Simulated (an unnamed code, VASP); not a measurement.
# Si in VASP and in the unnamed code

File INCAR:

```
PREC     = Accurate       # precision mode
ENCUT    = 520            # plane-wave cutoff, eV
EDIFF    = 1E-6           # SCF threshold, eV
ISMEAR   = 0              # smearing method
SIGMA    = 0.1            # smearing width, eV
LREAL    = False          # projectors in reciprocal space
LASPH    = True           # aspherical terms in the spheres
NELM     = 60             # most SCF steps
ALGO     = Normal         # electronic algorithm
ISIF     = 2              # what is computed and relaxed
LWAVE    = False          # write WAVECAR
LCHARG   = False          # write CHGCAR
LDIPOL   = True         
IDIPOL   = 3            
DIPOL    = 0.5 0.5 0.386
GGA      = PE             # functional
IVDW     = 12             # dispersion correction
NBANDS   = 16             # bands
```

KPOINTS

```
Automatic mesh
0
Gamma
  9 9 1
```

Contents of POSCAR:

```
Si
1.0
    3.8475254748      0.0000000000      0.0000000000
   -1.9237627374      3.3320548028      0.0000000000
    0.0000000000      0.0000000000     18.4415958287
Si
4
Direct
    0.3333333333      0.6666666667      0.2695427207
    0.6666666667      0.3333333333      0.2440135898
    0.6666666667      0.3333333333      0.5282403930
    0.3333333333      0.6666666667      0.5027112621
```

Input for the unnamed code:

```yaml
crystal:
  lattice:
    - [3.8475254748, 0.0, 0.0]
    - [-1.9237627374, 3.3320548028, 0.0]
    - [0.0, 0.0, 18.4415958287]
  atoms:
    - { symbol: Si, position: [0.3333333333, 0.6666666667, 0.2695427207] }
    - { symbol: Si, position: [0.6666666667, 0.3333333333, 0.2440135898] }
    - { symbol: Si, position: [0.6666666667, 0.3333333333, 0.528240393] }
    - { symbol: Si, position: [0.3333333333, 0.6666666667, 0.5027112621] }
basis:
  ecutwfc: 420
kpoints:
  mp_grid: { grid: [9, 9, 1] }
hamiltonian:
  xc: pbe
  pseudopotentials: { kind: paw, paw: { folder: soft_1 } }
  dispersion: d3bj
scf:
  occupations: { method: gaussian, width: 0.1 }
output:
  forces: true
  eigenvalues: true
efield:
  axis: 3
  dipole_correction: true
  ramp_width: 0.04
```

Alike in both runs: task single point; functional PBE; dispersion D3(BJ); k mesh 9 × 9 × 1; occupations gaussian, width 0.1 eV; no spin polarisation.

```csv
,VASP,unnamed code
version,VASP 6.6.1,unnamed code
potentials or method,"VASP PAW PBE potentials, release 64 (Si), cutoff 520 eV","scalar-relativistic, plane waves, PAW"
valence electrons in the cell,16,16
```

```csv
,VASP,unnamed code,unnamed code less VASP
gap on the k mesh at the Fermi level (eV),0.28,0.28,0.000
least direct gap on the mesh (eV),0.28,0.28,0.000
rms of the force components (eV/Å),0.049,0.051,+0.0016
```

Atom by atom the forces differ by 0.003 eV/Å (rms over components).

Run times:

- unnamed code: 6.2 s of wall time on 1 thread of an Arm Neoverse N1, started by `dft run input.yaml --threads 1 --pin off --max-ram 3072MiB --backend cpu --events-out ev --progress --plain --runs-dir out`.

Each time is that of a single run on a host shared with other jobs, which can slow it. A time includes anything else that the run computed. The unnamed code was a development build. These times show the scale of the cost.
